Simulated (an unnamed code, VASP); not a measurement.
# Cross-check of Sc2C between VASP and the unnamed code, part 2 of 2

Wanted: the spread between two codes on one cell, functional and k mesh. Of the first pair: The structure shown is the end of the unnamed-code relaxation below.

VASP 6.6.1 and the unnamed code.

So far. Step 3 (VASP: single point, PBEsol, relaxed cell, pair 1): The run ends at a pressure of 0.07 GPa, with forces up to 0.052 eV/Å.

### Step 5. The unnamed code: relaxation, PBEsol

Level of this step: the unnamed code beside VASP: Kohn-Sham DFT, plane waves, PBEsol (unnamed code).

The two programs are compared at the cell with which this relaxation starts, whose forces are those of its first step.

The structure compared here is the start of the unnamed-code relaxation; VASP solves that cell, so the two are compared at the walk's first step.

The input, input.yaml:

```yaml
crystal:
  lattice:
    - [3.35, 0.0, 0.0]
    - [-1.675, 2.90119, 0.0]
    - [0.0, 0.0, 20.0]
  atoms:
    - { symbol: C, position: [0.0, 0.0, 0.5] }
    - { symbol: Sc, position: [0.333333, 0.666667, 0.56] }
    - { symbol: Sc, position: [0.666667, 0.333333, 0.44] }
  periodic: [true, true, false]
kpoints:
  mp_grid: { grid: [15, 15, 1] }
hamiltonian:
  xc: pbesol
scf:
  occupations: { method: gaussian, width: 0.1 }
output:
  forces: true
  stress: true
  eigenvalues: true
  write_density: true
  write_potential: true
  elf: true
  volumetric_format: npy
relax:
  adjacent_minimum: "off"
  f_tol: 0.005
  max_steps: 80
  cell: { stress_2d_tol: 0.02 }
```

Run with:

```
dft run input.yaml --threads 8 --pin off --max-ram 14336MiB --backend cpu --events-out ev --progress --plain --runs-dir out
```

Numbers of over 12 decimals in the logs are rounded to 6 here.

Log:

```text
[...]
--- Band table (eV; the first three rows and the last of 27) ---
[...]
--- Relaxed structure (6 steps of the walk, 6 accepted, 2 SCFs on fresh bases) ---
[...]
cell:  # Å, volume = 266.1014 Å³
    - [3.277745, 0.0, 0]
    - [-1.638873, 2.838611, 0]
    - [0, 0, 28.6]
  atoms:
    - { symbol: C, position: [0, 0, 0.349650] }
    - { symbol: Sc, position: [0.333333, 0.666667, 0.391800] }
    - { symbol: Sc, position: [0.666667, 0.333333, 0.307501] }
[key lines of the parts left out:]
SCF converged after 7 iterations
Free energy (F): -4469.627792 eV
Fermi energy:    -4.140988 eV
P = ½ c Tr σ = -0.0019 N/m
```

Elapsed: 9.8 s, on 8 threads of Arm Neoverse V2, shared host.

### Step 6. VASP: single point, PBEsol, start cell, pair 2

The same cell, functional, mesh and smearing now go to VASP, with its own data sets.

The input, INCAR:

```
SYSTEM = Sc2C
PREC = Accurate
ENCUT = 520
EDIFF = 1E-06
NELM = 120
ISMEAR = 0
SIGMA = 0.1
LREAL = .FALSE.
ALGO = Normal
GGA = PS
NBANDS = 19
LASPH = .TRUE.
LORBIT = 11
LWAVE = .FALSE.
LCHARG = .FALSE.
ISIF = 2
LDIPOL = .TRUE.
IDIPOL = 3
DIPOL = 0.5 0.5 0.35
LVHAR = .TRUE.
GGA_COMPAT = .FALSE.
NELMDL = -8
```

The input, POSCAR:

```
Sc2C
1.0
    3.3500030000      0.0000000000      0.0000000000
   -1.6750010000      2.9011880000      0.0000000000
    0.0000000000      0.0000000000     28.6000000000
C Sc
1 2
Direct
    0.0000000000      0.0000000000      0.3496503497
    0.3333333333      0.6666666667      0.3916083916
    0.6666666667      0.3333333333      0.3076923078
```

The input, KPOINTS:

```
Automatic mesh
0
Gamma
15 15 1
0 0 0
```

The projector-augmented-wave data sets are C and Sc_sv (PBE family, release 64).

Run with:

```
mpirun -np 1 vasp_std
```

Log:

```text
[banner, memory and clock lines left out]
running    1 mpi-ranks, on    1 nodes
[...]
[... a notice as in an earlier step ...]

 LDA part: xc-table for (Slater+PW92), standard interpolation
 POSCAR, INCAR and KPOINTS ok, starting setup
[...]
entering main loop
       N       E                     dE             d eps       ncg     rms          rms(c)
DAV:   1     0.392538598882E+03    0.39254E+03   -0.11541E+04  1266   0.105E+03
DAV:   2    -0.199660012330E+01   -0.39454E+03   -0.38875E+03  1546   0.486E+02
DAV:   3    -0.311633509008E+02   -0.29167E+02   -0.28616E+02  1732   0.140E+02
DAV:   4    -0.323208623266E+02   -0.11575E+01   -0.11494E+01  1716   0.234E+01
[...]
DAV:  23    -0.230011133429E+02   -0.81069E-05   -0.31696E-07   786   0.518E-03    0.110E-03
DAV:  24    -0.230011164830E+02   -0.31401E-05   -0.17744E-07   860   0.388E-03    0.320E-04
DAV:  25    -0.230011174340E+02   -0.95098E-06   -0.35144E-08   727   0.257E-03
   1 F= -.23001117E+02 E0= -.22991869E+02  d E =-.184961E-01
```

Hardware: 1 MPI rank of Intel Xeon Platinum 8375C at 2.90GHz (Ice Lake), shared host.

OUTCAR, selected parts (step 6):

```text
  Total       -1.6218135     -1.6218139     -0.6840108     -0.0000003      0.0000000     -0.0000000
  in kB       -9.3481227     -9.3481246     -3.9426341     -0.0000016      0.0000000     -0.0000000
  external PRESSURE =      -7.5462938 kB  Pullay stress =       0.0000000 kB

 POSITION                                       TOTAL-FORCE (eV/Angst)
 -----------------------------------------------------------------------------------
      0.00000      0.00000     10.00000         0.000000     -0.000000      0.000000
      0.00000      1.93413     11.20000        -0.000000     -0.000000     -0.275217
      1.67500      0.96706      8.80000         0.000000      0.000000      0.275217
 -----------------------------------------------------------------------------------
    total drift:                               -0.000000     -0.000000     -0.000011

  FREE ENERGIE OF THE ION-ELECTRON SYSTEM (eV)
  ---------------------------------------------------
  free  energy   TOTEN  =       -23.0011174340 eV

  energy  without entropy=      -22.9826212852  energy(sigma->0) =      -22.99186936

[... 1 part as in an earlier step ...]

[... 2 further parts left out ...]
[key lines of the parts left out:]
E-fermi :  -2.3483
```

The run ends at a pressure of -0.75 GPa, with forces up to 0.28 eV/Å.

### Step 7. Differences

What differs besides the data sets and the points named for the pairs above, as far as they apply: the unnamed code takes its cutoff from its data sets, VASP runs at 520 eV. Total energies have different zeros and are not compared.

Forces (eV/Å; atoms numbered as in POSCAR):

| atom | unnamed code x, y, z | VASP x, y, z |
| --- | --- | --- |
| C1 | 0.000, 0.000, 0.000 | 0.000, 0.000, 0.000 |
| Sc2 | 0.000, 0.000, -0.321 | 0.000, 0.000, -0.275 |
| Sc3 | 0.000, 0.000, 0.321 | 0.000, 0.000, 0.275 |

The forces differ by 22 meV/Å r.m.s., which is 16.8 % of the r.m.s. force of 0.130 eV/Å (both taken over all components). Where the cell holds vacuum, a pressure given here is an average over it and none of the material.

### Step 8. The unnamed code: relaxation, PBEsol

This run makes the geometry at which the two programs are then compared.

The structure compared here is the end of the unnamed-code relaxation.

This is the run of step 5 again, met here at its other cell.

### Step 9. VASP: single point, PBEsol, relaxed cell, pair 3

The same cell, functional, mesh and smearing now go to VASP, with its own data sets.

INCAR is that of step 6.

The input, POSCAR:

```
Sc2C
1.0
    3.2777453561      0.0000000000      0.0000000000
   -1.6388726781      2.8386107455      0.0000000000
    0.0000000000      0.0000000000     28.6000000000
C Sc
1 2
Direct
    0.0000000000      0.0000000000      0.3496503497
    0.3333333333      0.6666666667      0.3917995018
    0.6666666667      0.3333333333      0.3075011975
```

KPOINTS is that of step 6.

Run with:

```
mpirun -np 1 vasp_std
```

Log:

```text
[... set-up lines as in an earlier step ...]
 entering main loop
       N       E                     dE             d eps       ncg     rms          rms(c)
[... 26 cycles as in an earlier step ...]
   1 F= -.23032217E+02 E0= -.23024007E+02  d E =-.164201E-01
```

OUTCAR, selected parts (step 9):

```text
[... 6 parts as in an earlier step ...]

[... 1 further part left out ...]
[key lines of the parts left out:]
E-fermi :  -2.3486
```

The run ends at a pressure of 0.07 GPa, with forces up to 0.052 eV/Å.

### Step 10. Side by side

Forces (eV/Å; atoms numbered as in POSCAR):

| atom | unnamed code x, y, z | VASP x, y, z |
| --- | --- | --- |
| C1 | 0.000, 0.000, 0.000 | 0.000, 0.000, 0.000 |
| Sc2 | 0.000, 0.000, 0.000 | 0.000, 0.000, 0.052 |
| Sc3 | 0.000, 0.000, 0.000 | 0.000, 0.000, -0.052 |

The forces differ by 25 meV/Å r.m.s., where the r.m.s. force is 0.000 eV/Å in the unnamed code and 0.024 eV/Å in VASP: the atoms lie near their places of rest in the unnamed code, so a percentage would say little (all taken over all components). Where the cell holds vacuum, a pressure given here is an average over it and none of the material.

### Step 11. Summary of results

```json
{"r.m.s. force difference (single point, PBEsol, relaxed cell, pair 1)": "25 meV/Å", "r.m.s. force difference (single point, PBEsol, start cell, pair 2)": "22 meV/Å", "r.m.s. force difference (single point, PBEsol, relaxed cell, pair 3)": "25 meV/Å"}
```

In words: The r.m.s. force difference is 25 meV/Å (single point, PBEsol, relaxed cell, pair 1), beyond the 12 meV/Å picked in this series as the mark of a large difference. What causes the difference of the single point, PBEsol, relaxed cell, pair 1 pair stays open here. What causes the difference of the single point, PBEsol, start cell, pair 2 pair stays open here. What causes the difference of the single point, PBEsol, relaxed cell, pair 3 pair stays open here. Pairs 1 and 3 hold one cell, so they aren't independent. How closely two codes agree says nothing of how well the functional describes the real material.

[Lines on the potential files, build, host, timing and source positions are cut from VASP's logs without a mark.]

[Logs are printed without paths, hosts, clocks, repeated set-up lines and the standing remarks that a program may print on its own settings, such as how far it seeks lower states.]

[Hosts, paths, dates, database ids (printed as entryN), source tags and the programs' standing remarks are cut or masked in the printed files.]

[VASP runs that did not converge can be left out without a line of their own.]
